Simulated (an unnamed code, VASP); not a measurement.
## HfSeS (1T-HfSSe monolayer) in two plane-wave programs

One calculation is typed for both programs; each brings its own data sets. How far apart do they land? Of the first pair: The structure shown is the start of the unnamed-code relaxation below; VASP solves that cell, so the two are compared at the walk's first step.

Method: plane waves, with VASP 6.6.1 beside it; PBE with D3(BJ), in the unnamed code.

### Step 1. Set-up

The cell holds 3 atoms: 1 Se, 1 Hf and 1 S. Cell: a = 3.700 Å, b = 3.700 Å, c = 37.762 Å, α = 90.0°, β = 90.0°, γ = 120.0°. Vacuum lies along c.

### Step 2. The unnamed code: relaxation, PBE with D3(BJ)

The unnamed code runs on its default PAW (the set named soft_2) files.

The two programs are compared at the cell with which this relaxation starts, whose forces are those of its first step.

Contents of input.yaml:

```yaml
crystal:
  lattice:
    - [3.7, 0.0, 0.0]
    - [-1.85, 3.204293994, 0.0]
    - [0.0, 0.0, 37.7621215742]
  atoms:
    - { symbol: Se, position: [0.6666666667, 0.3333333333, 0.4554828829] }
    - { symbol: Hf, position: [0.0, 0.0, 0.5032135892] }
    - { symbol: S, position: [0.3333333333, 0.6666666667, 0.5445171171] }
  periodic: [true, true, false]
kpoints:
  mp_grid: { grid: [12, 12, 1] }
hamiltonian:
  xc: pbe
  dispersion: d3bj
scf:
  occupations: { method: fermi_dirac, width: 0.05 }
  convergence: { dr2_threshold: 1.0e-09 }
relax:
  f_tol: 0.004
  max_steps: 90
  cell: {}
output:
  write_potential: true
  write_density: true
  volumetric_format: npy
```

Command:

```sh
dft run input.yaml --threads 2 --pin off --max-ram 3072MiB --backend cpu --events-out ev --progress --plain --runs-dir out
```

Numbers of over 12 decimals in the logs are rounded to 6 here.

The log of the run:

```text
Warning: relax.cell: scf.convergence.dr2_threshold = 1e-9 eV is looser than the 1.68023650861e-10 eV advised for a relaxation that steers and ends on the stress (1e-10 eV for each atom of the cell: 3, times the square of relax.cell.stress_2d_tol = 0.05 N/m over 13.4 Å (the atoms' height at the walk's start and 5 Å past either face), 3.742e-2 GPa, over a crystal's default 0.05). What an SCF threshold leaves in a stress goes as its square root, and in the free energy as the threshold itself, and one threshold admits the most on a small cell: [figures from the program's tests cut] Set scf.convergence.dr2_threshold to 1.68023650861e-10 eV or tighter. [rest of the remark cut]
Engine: dft, x86_64-unknown-linux-gnu
Pseudopotentials: kind: paw
Pseudopotential: Se, paw, valence charge 16, recommended cutoff 420 eV (normal), Se.paw
Pseudopotential: Hf, paw, valence charge 26, recommended cutoff 420 eV (normal), Hf.paw
Pseudopotential: S, paw, valence charge 6, recommended cutoff 420 eV (normal), S.paw
Functional definition: PBE
  parameter kappa = 0.804
  parameter beta = 0.066725
  exchange = pbe_x(kappa = kappa, mu = beta*pi^2/3)
  correlation = pbe_c(beta = beta)
Crystal: 3 atoms, lattice volume = 447.703 Å³
Basis set: ecut = 420 eV, 8755 PW (Γ), exchange–correlation on 50×50×512 points (8 copies of the dense FFT grid, shifted against one another)
Bands: 29, of which v1, the nominal top of the filled ones, is band 24 counted from 1 (23 counted from 0)
Symmetry: 6 space group operations
Space group: P3m1 (ITA 156), of the structure as read, at distance tolerance 7.7e-5 Å
k-points: 19 of 144 (time reversal used)
Non-local potential: Se, projectors of the file, l = 0: 2, l = 1: 2, l = 2: 3, l = 3: 1
Non-local potential: Hf, projectors of the file, l = 0: 3, l = 1: 2, l = 2: 2, l = 3: 3
Non-local potential: S, projectors of the file, l = 0: 2, l = 1: 2, l = 2: 2
PAW form: soft (Blöchl's): semilocal exchange-correlation on the pseudo side does not see the compensation charge
PAW one-centre angular grid: Se, 590 points (default); XC on 64 Gauss nodes
PAW one-centre angular grid: Hf, 590 points (default); XC on 64 Gauss nodes
PAW one-centre angular grid: S, 110 points (default); XC on 64 Gauss nodes
Initial density: superposition of atomic densities (neutral atoms: chi_scale 0, normalization atom), corrected by the library's trained network
Initial wavefunctions: pseudopotential atomic-orbital guess
Functional: x = pbe(κ = 0.804, μ = 0.219515), c = pbe(β = 0.066725)
SCF iter   1: F=—  HF=-22097.272966 eV  |F-HF|=—  |Δ(HF+E_count)|=         —  Δρ=1.11e-3  dr2=6.32e-2  ethr=1.77e-3  ⟨swp⟩=12.5  Hψ=3364  notcnv=0
preconditioner: auto → Resta (q_TF=auto, 1.880 Å⁻¹)  ε∞=1.7  [insulator: Δε(μ)=0.401 eV  Ē_g=11.758 eV  σ=0.050 eV  W_gap=0.96  n_scr=22 (ndim 8)  ℏωp=9.6 eV  f_vac=0.815  D(μ)=0.03/eV (n_scr^D=0)  ε∞_Penn≈1.7  vacuum switching on, ρ_ref=1.0e-2 e/Å³]
SCF iter   2: F=—  HF=-22097.294989 eV  |F-HF|=—  |Δ(HF+E_count)|=   2.20e-2  Δρ=2.49e-3  dr2=3.14e-1  ethr=1.32e-4  ⟨swp⟩=4.6  Hψ=1365  notcnv=0  defer=3
preconditioner: auto → LDOS  [insulator: Δε(μ)=0.215 eV  Ē_g=11.761 eV  σ=0.050 eV  W_gap=0.77  n_scr=22 (ndim 8)  ℏωp=9.6 eV  f_vac=0.815  D(μ)=0.17/eV (n_scr^D=2)  ε∞_Penn≈1.7  β→1.0]
SCF iter   3: F=—  HF=-22097.266822 eV  |F-HF|=—  |Δ(HF+E_count)|=   2.82e-2  Δρ=3.67e-4  dr2=1.38e-3  ethr=1.32e-4  ⟨swp⟩=3.6  Hψ=896  notcnv=0  defer=3
SCF iter   4: F=—  HF=-22097.266422 eV  |F-HF|=—  |Δ(HF+E_count)|=   4.00e-4  Δρ=1.13e-4  dr2=1.34e-4  ethr=2.88e-6  ⟨swp⟩=3.3  Hψ=1196  notcnv=0  defer=3
SCF iter   5: F=—  HF=-22097.266449 eV  |F-HF|=—  |Δ(HF+E_count)|=   2.73e-5  Δρ=6.48e-5  dr2=7.42e-5  ethr=2.78e-7  ⟨swp⟩=3.3  Hψ=1072  notcnv=0  defer=3
SCF iter   6: F=—  HF=-22097.266423 eV  |F-HF|=—  |Δ(HF+E_count)|=   2.64e-5  Δρ=1.28e-5  dr2=8.96e-7  ethr=1.55e-7  ⟨swp⟩=2.5  Hψ=712  notcnv=0  defer=3
SCF iter   7: F=—  HF=-22097.266510 eV  |F-HF|=—  |Δ(HF+E_count)|=   8.73e-5  Δρ=3.98e-6  dr2=1.37e-7  ethr=1.87e-9  ⟨swp⟩=3.5  Hψ=1264  notcnv=0  defer=3
SCF iter   8: F=—  HF=-22097.266510 eV  |F-HF|=—  |Δ(HF+E_count)|=   8.32e-8  Δρ=1.56e-6  dr2=1.77e-8  ethr=2.85e-10  ⟨swp⟩=3.5  Hψ=1237  notcnv=0  defer=3
SCF iter   9: F=—  HF=-22097.266510 eV  |F-HF|=—  |Δ(HF+E_count)|=   8.06e-9  Δρ=5.92e-7  dr2=1.54e-9  ethr=3.69e-11  ⟨swp⟩=2.8  Hψ=1091  notcnv=0  defer=3
[...]
preconditioner: auto → Resta (q_TF=auto, 1.884 Å⁻¹)  ε∞=1.6  [insulator: Δε(μ)=0.731 eV  Ē_g=12.026 eV  σ=0.050 eV  W_gap=1.00  n_scr=22 (ndim 8)  ℏωp=9.7 eV  f_vac=0.823  D(μ)=0.00/eV (n_scr^D=0)  ε∞_Penn≈1.6  vacuum switching on, ρ_ref=1.0e-2 e/Å³]
SCF iter   2: F=—  HF=-22097.587409 eV  |F-HF|=—  |Δ(HF+E_count)|=   1.17e-5  Δρ=5.63e-5  dr2=4.98e-5  ethr=2.41e-7  ⟨swp⟩=2.7  Hψ=815  notcnv=0
SCF iter   3: F=—  HF=-22097.587397 eV  |F-HF|=—  |Δ(HF+E_count)|=   1.27e-5  Δρ=1.75e-5  dr2=4.44e-6  ethr=1.04e-7  ⟨swp⟩=2.6  Hψ=747  notcnv=0
SCF iter   4: F=—  HF=-22097.587476 eV  |F-HF|=—  |Δ(HF+E_count)|=   7.95e-5  Δρ=1.37e-5  dr2=5.72e-6  ethr=9.25e-9  ⟨swp⟩=3.1  Hψ=954  notcnv=0
SCF iter   5: F=—  HF=-22097.587476 eV  |F-HF|=—  |Δ(HF+E_count)|=   5.61e-7  Δρ=4.28e-6  dr2=6.42e-8  ethr=9.25e-9  ⟨swp⟩=2.5  Hψ=642  notcnv=0
SCF iter   6: F=—  HF=-22097.587476 eV  |F-HF|=—  |Δ(HF+E_count)|=   5.04e-8  Δρ=1.31e-6  dr2=7.06e-9  ethr=1.34e-10  ⟨swp⟩=3.6  Hψ=1328  notcnv=0
SCF iter   7: F=—  HF=-22097.587476 eV  |F-HF|=—  |Δ(HF+E_count)|=   5.16e-9  Δρ=6.65e-7  dr2=1.20e-9  ethr=1.47e-11  ⟨swp⟩=2.9  Hψ=1201  notcnv=0
SCF iter   8: F=-22097.587476 eV  HF=-22097.587476 eV  |F-HF|=1.16e-10  |Δ(HF+E_count)|=   2.46e-9  Δρ=1.42e-7  dr2=7.15e-11  ethr=2.08e-12  ⟨swp⟩=10.9  Hψ=4102  notcnv=0
SCF 4 converged in 8 iterations: F = -22097.587476 eV  dr2 = 7.15e-11
relax step   4: F+E_penalty+E_count = -22097.58747572 eV  Δ(F+E_penalty+E_count) = -2.916e-4 eV  max|allowed force component| = 5.774e-3 eV/Å  Δτ_max = 0.0002 Å  P = -0.054 N/m  Ω = 442.030 Å³  energy of the carried Pulay correction = +1.104e-4 eV  fix = [c, alpha, beta]  reactions: c -0.000 N/m  (8 SCF iters, accepted)
[...]
relax step   5: F+E_penalty+E_count = -22097.58750593 eV  Δ(F+E_penalty+E_count) = -3.021e-5 eV  max|allowed force component| = 2.122e-3 eV/Å  Δτ_max = 0.0007 Å  P = -0.000 N/m  Ω = 441.561 Å³  energy of the carried Pulay correction = +1.196e-4 eV  fix = [c, alpha, beta]  reactions: c -0.000 N/m  (7 SCF iters, accepted)
[...]
relax step   6: F+E_penalty+E_count = -22097.58736146 eV  Δ(F+E_penalty+E_count) = +1.445e-4 eV  max|allowed force component| = 2.059e-3 eV/Å  Δτ_max = 0.0000 Å  P = +0.002 N/m  Ω = 441.561 Å³  fix = [c, alpha, beta]  reactions: c +0.000 N/m  stress off target by 1.96e-3 N/m on what of the cell is left free  SCF on the basis re-selected at this cell (its energy is not comparable with the rows above)  (5 SCF iters)
basis re-selected at this cell: Δ(F+E_penalty+E_count) = +1.445e-4 eV, ΔP = +0.002 N/m vs the last step (what re-selecting the basis moved, of the pressure what is left beyond the Pulay correction that the steps carried, after the strain that the cell walked since its last selection, with what the two solves' SCF thresholds leave and, on support functions, any second-order correction that the steps lacked; it is no m [...]
SCF converged after 5 iterations
Free energy (F): -22097.587361 eV
Harris-Foulkes:  -22097.587361 eV  (|F-HF|=6.04e-10)
Internal energy: -22097.587333 eV  (E = F + TS)
E sigma→0 (E₀):  -22097.587347 eV
Entropy (-TS):   -0.000028 eV (-0.009 meV/atom)
Fermi energy:    -5.376002 eV
--- Per-component energies (eV) ---
  E_band       = -1305.394212
  E_kinetic    = 646.138095
  E_local      = -153983.080832  (includes V_loc(G=0)·N_el)
  E_nonlocal   = -1811.727053
  E_hartree    = 76327.353029
  E_xc         = -501.177691
  E_vxc        = -451.485399  (∫ρ·V_xc dr)
  E_paw        = -9437.856495  (= ΣΔE_a)
  E_vpaw       = 1640.056653  (= ΣTr[D̂ρ^β])
  E_aug_tail   = -0.000582  (compensation charges beyond the density's cutoff)
  E_ewald      = 66663.488371
  E_disp       = -0.724175  (pairwise vdW)
  E_smearing   = -0.000028  (= −TS)
  E_closure    = -0.000000  (closes the sum)
  Σ components = -22097.587361   (vs F -22097.587361, Δ=0.00e0)
--- Forces (eV/Å), atoms counted from 1 ---
  atom   1  Se     0.00000000     0.00000000     0.00048562
  atom   2  Hf    -0.00000000    -0.00000000    -0.00205936
  atom   3  S     -0.00000000    -0.00000000     0.00157172
  max |Σ_I F_I| component: 2.03e-6 eV/Å
--- 2D stress c σ (N/m, compression-positive) ---
        0.001958       0.000000       0.000000
        0.000000       0.001958       0.000000
        0.000000       0.000000       0.000000
  P = ½ c Tr σ = 0.0020 N/m
--- Band table (eV; the first three rows and the last of 19) ---
  k-point 0: bands = [... 20 lower, -8.5847, -7.0064, -5.7141, -5.7141, -4.1150, -4.1150, -3.5400, -1.1754, ... 1 higher]
  k-point 1: bands = [... 20 lower, -8.5513, -6.8487, -6.2905, -5.9438, -4.0907, -3.8425, -3.3430, -1.0761, ... 1 higher]
  k-point 2: bands = [... 20 lower, -8.4738, -7.4073, -6.5816, -6.3454, -4.2780, -3.3304, -2.9788, -1.4329, ... 1 higher]
  k-point 18: bands = [... 20 lower, -9.3037, -8.0407, -7.9247, -7.8324, -3.3596, -2.8134, -2.5628, -0.4969, ... 1 higher]
  the weakly bound empty levels are not read free of the cell's end (no_gap_told)
--- Relaxed structure (5 steps of the walk, 5 accepted, 1 SCFs on fresh bases) ---
  F+E_penalty+E_count = -22097.58736146 eV   max|allowed force component| = 2.059e-3 eV/Å   (the final SCF, on the basis selected at the relaxed cell)
  cell:  # Å, volume = 441.5614 Å³
    - [3.674532, 0.0, 0]
    - [-1.837266, 3.182238, 0]
    - [0, 0, 37.7621215742]
  atoms:
    - { symbol: Se, position: [0.666667, 0.333333, 0.459827] }
    - { symbol: Hf, position: [0, 0, 0.503139] }
    - { symbol: S, position: [0.333333, 0.666667, 0.540248] }
```

Wall time 62 s (2 threads of Intel Xeon Platinum 8375C at 2.90GHz (Ice Lake), shared host); peak memory 0.78 GiB.

Reading the cycles: dr2 is the Hartree energy of the density residual (eV), the measure of convergence; HF is the Harris–Foulkes estimate of the energy, which meets the free energy F at convergence.

### Step 3. VASP: single point, PBE with D3(BJ), start cell, pair 1

The same cell, functional, mesh and smearing now go to VASP, with its own data sets.

Lines of VASP's logs that name or quote its potential files are left out.

Contents of INCAR:

```
SYSTEM = HfSeS
PREC = Accurate
ENCUT = 400
EDIFF = 1E-06
NELM = 120
ISMEAR = -1
SIGMA = 0.05
LREAL = .FALSE.
ALGO = Normal
GGA = PE
IVDW = 12
NBANDS = 17
LASPH = .TRUE.
LORBIT = 11
LWAVE = .FALSE.
LCHARG = .FALSE.
ISIF = 2
LDIPOL = .TRUE.
IDIPOL = 3
DIPOL = 0.5 0.5 0.501
LVHAR = .TRUE.
GGA_COMPAT = .FALSE.
EFERMI = MIDGAP
NELMDL = -8
```

Contents of POSCAR:

```
HfSeS
1.0
    3.7000000000      0.0000000000      0.0000000000
   -1.8500000000      3.2042940000      0.0000000000
    0.0000000000      0.0000000000     37.7621220000
Se Hf S
1 1 1
Direct
    0.6666666667      0.3333333333      0.4554828778
    0.0000000000      0.0000000000      0.5032135906
    0.3333333333      0.6666666667      0.5445171222
```

Contents of KPOINTS:

```
Automatic mesh
0
Gamma
12 12 1
0 0 0
```

Potentials, in the order of the species: Se, Hf_pv and S (PBE family, release 64).

Command:

```sh
mpirun -np 1 vasp_std
```

The log of the run:

```text
[banner, memory and clock lines left out]
running    1 mpi-ranks, on    1 nodes
 distrk:  each k-point on    1 cores,    1 groups
 distr:  one band on    1 cores,    1 groups

 POSCAR found type information on POSCAR SeHfS
 POSCAR found :  3 types and       3 ions
 LDA part: xc-table for (Slater+PW92), standard interpolation
 POSCAR, INCAR and KPOINTS ok, starting setup
 FFT: planning ... GRIDC
 FFT: planning ... GRID_SOFT
 FFT: planning ... GRID
 WAVECAR not read
 entering main loop
       N       E                     dE             d eps       ncg     rms          rms(c)
DAV:   1     0.987599151416E+02    0.98760E+02   -0.78103E+03   846   0.711E+02
DAV:   2    -0.976834990965E+01   -0.10853E+03   -0.10419E+03   927   0.147E+02
DAV:   3    -0.233025748272E+02   -0.13534E+02   -0.13495E+02   922   0.527E+01
DAV:   4    -0.235022171866E+02   -0.19964E+00   -0.19903E+00   948   0.807E+00
DAV:   5    -0.235069373635E+02   -0.47202E-02   -0.47145E-02   947   0.116E+00
DAV:   6    -0.235071099944E+02   -0.17263E-03   -0.17220E-03   964   0.216E-01
DAV:   7    -0.235071189622E+02   -0.89679E-05   -0.89628E-05   954   0.464E-02
DAV:   8    -0.235071193223E+02   -0.36001E-06   -0.36038E-06   876   0.877E-03    0.389E+01
DAV:   9    -0.217535469514E+02    0.17536E+01   -0.57336E+00   762   0.107E+01    0.316E+01
DAV:  10    -0.218153876814E+02   -0.61841E-01   -0.28796E+00   874   0.931E+00    0.127E+01
DAV:  11    -0.216424321733E+02    0.17296E+00   -0.73063E-01   877   0.483E+00    0.244E+00
DAV:  12    -0.216390859055E+02    0.33463E-02   -0.92529E-02   807   0.161E+00    0.614E-01
DAV:  13    -0.216390576264E+02    0.28279E-04   -0.66584E-03   956   0.465E-01    0.335E-01
DAV:  14    -0.216388331126E+02    0.22451E-03   -0.22672E-04   915   0.971E-02    0.260E-01
[...]
DAV:  21    -0.216389449143E+02   -0.33258E-04   -0.19236E-06   830   0.432E-03    0.236E-03
DAV:  22    -0.216389840429E+02   -0.39129E-04   -0.81775E-07   694   0.361E-03    0.230E-03
DAV:  23    -0.216390031026E+02   -0.19060E-04   -0.33684E-07   736   0.192E-03    0.242E-03
DAV:  24    -0.216390193334E+02   -0.16231E-04   -0.47509E-07   662   0.186E-03    0.922E-04
DAV:  25    -0.216390225987E+02   -0.32653E-05   -0.45504E-08   616   0.741E-04    0.372E-04
DAV:  26    -0.216390277644E+02   -0.51657E-05   -0.12183E-07   609   0.913E-04    0.577E-04
DAV:  27    -0.216390289863E+02   -0.12219E-05   -0.15255E-08   625   0.355E-04    0.374E-04
DAV:  28    -0.216390297328E+02   -0.74654E-06   -0.87605E-09   559   0.270E-04
   1 F= -.22327038E+02 E0= -.22326713E+02  d E =-.649782E-03
```

Hardware: 1 MPI rank of AMD EPYC 7B13 (Zen 3), shared host.

Parts of OUTCAR (step 3):

```text
ion  position               nearest neighbor table
   1  0.667  0.333  0.455-   2 2.80   2 2.80   2 2.80
   2  0.000  0.000  0.503-   3 2.65   3 2.65   3 2.65   1 2.80   1 2.80   1 2.80
   3  0.333  0.667  0.545-   2 2.65   2 2.65   2 2.65

  LATTYP: Found a hexagonal cell.
 ALAT       =     3.7000000000
 C/A-ratio  =    10.2059789189

 Subroutine GETGRP returns: Found  6 space group operations
 (whereof  6 operations were pure point group operations)

The static configuration has the point symmetry C_3v.

 Found     19 irreducible k-points:

   k-points           NKPTS =     19   k-points in BZ     NKDIM =     19   number of bands    NBANDS=     17

   dimension x,y,z NGX =    24 NGY =   24 NGZ =  250
   dimension x,y,z NGXF=    48 NGYF=   48 NGZF=  500

   ENCUT  =  400.0 eV  29.40 Ry    5.42 a.u.   6.03  6.03 61.58*2*pi/ulx,y,z

   NELECT =      22.0000    total number of electrons

 k-points in reciprocal lattice and weights: Automatic mesh
   0.00000000  0.00000000  0.00000000       0.007
   0.08333333 -0.00000000  0.00000000       0.042
   0.16666667 -0.00000000  0.00000000       0.042
   0.25000000 -0.00000000  0.00000000       0.042
   0.33333333 -0.00000000  0.00000000       0.042
   0.41666667 -0.00000000  0.00000000       0.042
   0.50000000 -0.00000000  0.00000000       0.021
   0.08333333  0.08333333  0.00000000       0.042
   0.16666667  0.08333333  0.00000000       0.083
[...]
0.33333333  0.25000000  0.00000000       0.083
   0.33333333  0.33333333  0.00000000       0.014

 dipolmoment           0.000000      0.000000      0.007841 electrons x Angstroem

 average (electrostatic) potential at core
       1 -61.6708       2 -47.6290       3 -95.2462

 E-fermi :  -3.9818

 k-point     1 :       0.0000    0.0000    0.0000
  band No.  band energies     occupation
    ...
      7      -6.5042      2.00000
      8      -6.5042      2.00000
      9      -5.7267      2.00000
     10      -4.1349      1.91067
     11      -4.1349      1.91067
     12      -2.6354      0.00000
     13      -2.6354      0.00000
     14      -2.5580      0.00000
     15      -0.1559      0.00000
     16       0.1281      0.00000
    ...

 k-point     2 :       0.0833   -0.0000    0.0000
  band No.  band energies     occupation
    ...
      7      -6.7721      2.00000
      8      -6.4858      2.00000
      9      -5.5511      2.00000
     10      -4.6847      2.00000
     11      -4.3265      1.99798
     12      -2.6994      0.00000
     13      -2.4180      0.00000
     14      -2.3336      0.00000
     15      -0.1864      0.00000
     16       0.1210      0.00000
    ...

 k-point     3 :       0.1667   -0.0000    0.0000
  band No.  band energies     occupation
    ...
      7      -7.2018      2.00000
      8      -6.4522      2.00000
      9      -5.7776      2.00000
     10      -5.3075      2.00000
     11      -4.6692      2.00000
     12      -2.9461      0.00000
     13      -2.0017      0.00000
     14      -1.9968      0.00000
     15      -0.4286      0.00000
     16       0.1492      0.00000
    ...

 Edisp (eV)   -0.68801

  Total      -3.08652    -3.08652    -6.13261    -0.00000     0.00000    -0.00000
  in kB     -11.04559   -11.04559   -21.94652    -0.00000     0.00000    -0.00000
  external pressure =      -14.68 kB  Pullay stress =        0.00 kB

  energy-cutoff  :      400.00
  volume of cell :      447.70
      direct lattice vectors                 reciprocal lattice vectors
     3.700000000  0.000000000  0.000000000     0.270270270  0.156040613  0.000000000
    -1.850000000  3.204294000  0.000000000     0.000000000  0.312081226  0.000000000
     0.000000000  0.000000000 37.762122000     0.000000000  0.000000000  0.026481563

 POSITION                                       TOTAL-FORCE (eV/Angst)
 -----------------------------------------------------------------------------------
      1.85000      1.06810     17.20000        -0.000000      0.000000      1.842130
      0.00000      0.00000     19.00241         0.000000     -0.000000     -0.053772
     -0.00000      2.13620     20.56212        -0.000000     -0.000000     -1.788358
 -----------------------------------------------------------------------------------
    total drift:                               -0.000000     -0.000000     -0.000145

  FREE ENERGIE OF THE ION-ELECTRON SYSTEM (eV)
  ---------------------------------------------------
  free  energy   TOTEN  =       -22.3270382431 eV

  energy  without entropy=      -22.3263884606  energy(sigma->0) =      -22.32671335

 vacuum level on the upper side and lower side of the slab         1.513         1.393

 total charge
# of ion       s       p       d       tot
------------------------------------------
    1        1.469   2.331   0.025   3.825
    2        0.292   6.409   1.313   8.013
    3        1.346   2.362   0.000   3.707
--------------------------------------------------
tot          3.106  11.102   1.337  15.545

[... 3 further parts left out ...]
```

Harder data sets than Hf_pv exist (the GW ones), and pressures, volumes and forces can shift noticeably with them.

[end of part 1 of 2]

[Lines on the potential files, build, host, timing and source positions are cut from VASP's logs without a mark.]

[Logs are printed without paths, hosts, clocks, repeated set-up lines and the standing remarks that a program may print on its own settings, such as how far it seeks lower states.]

[Hosts, paths, dates, database ids (printed as entryN), source tags and the programs' standing remarks are cut or masked in the printed files.]

[VASP runs that did not converge can be left out without a line of their own.]
